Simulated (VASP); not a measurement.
OSZICAR of a VASP run on Na₂S (antifluorite):

OSZICAR:
```
       N       E                     dE             d eps       ncg     rms          rms(c)
DAV:   1     0.132069909676E+03    0.13207E+03   -0.93502E+03   280   0.126E+03
DAV:   2    -0.123828508297E+01   -0.13331E+03   -0.13053E+03   304   0.331E+02
DAV:   3    -0.109952604923E+02   -0.97570E+01   -0.97187E+01   346   0.951E+01
DAV:   4    -0.111509999276E+02   -0.15574E+00   -0.15565E+00   340   0.132E+01
DAV:   5    -0.111546100214E+02   -0.36101E-02   -0.36100E-02   374   0.190E+00    0.340E+00
DAV:   6    -0.104254301108E+02    0.72918E+00   -0.16080E+00   352   0.738E+00    0.259E+00
DAV:   7    -0.103697011211E+02    0.55729E-01   -0.19486E-01   342   0.237E+00    0.161E+00
DAV:   8    -0.103705772742E+02   -0.87615E-03   -0.12933E-02   292   0.114E+00    0.433E-01
DAV:   9    -0.103706353487E+02   -0.58074E-04   -0.26014E-04   370   0.143E-01    0.365E-01
DAV:  10    -0.103716922867E+02   -0.10569E-02   -0.28382E-03   292   0.330E-01    0.184E-01
DAV:  11    -0.103716514375E+02    0.40849E-04   -0.55365E-05   340   0.693E-02    0.127E-01
DAV:  12    -0.103716365492E+02    0.14888E-04   -0.34672E-05   314   0.437E-02    0.489E-02
DAV:  13    -0.103716327144E+02    0.38347E-05   -0.48003E-05   326   0.582E-02    0.282E-02
DAV:  14    -0.103716326760E+02    0.38455E-07   -0.13532E-06   288   0.103E-02
   1 F= -.10371633E+02 E0= -.10371633E+02  d E =-.103716E+02
       N       E                     dE             d eps       ncg     rms          rms(c)
DAV:   1    -0.103765518061E+02   -0.49191E-02   -0.11286E-01   340   0.583E+00    0.456E-01
DAV:   2    -0.103730851579E+02    0.34666E-02   -0.56801E-03   346   0.921E-01    0.207E-01
DAV:   3    -0.103722984719E+02    0.78669E-03   -0.14027E-03   316   0.530E-01    0.853E-02
DAV:   4    -0.103722128314E+02    0.85640E-04   -0.59869E-05   348   0.626E-02    0.317E-02
DAV:   5    -0.103722037542E+02    0.90772E-05   -0.36607E-06   298   0.147E-02    0.131E-02
DAV:   6    -0.103722035225E+02    0.23172E-06   -0.33596E-07   158   0.108E-02
   2 F= -.10372204E+02 E0= -.10372204E+02  d E =-.570847E-03
```

Which electronic solver shows in the log?

It is blocked Davidson (ALGO = Normal, or the opening steps of other solvers). The INCAR had ALGO = Normal.

Can the final energy be trusted as converged?

Self-consistency was reached. It stopped with EDIFF = 1E-6, NELM = 100, NSW = 60 and EDIFFG = -0.02 after 2 ionic steps (PBEsol GGA, plane waves, VASP's PBE PAW potentials (set 64)).

The compound is Na2S in the antifluorite structure. This run relaxes it. Symmetry was kept, so distortions that lower it aren't found. The start is the result of an earlier pass.
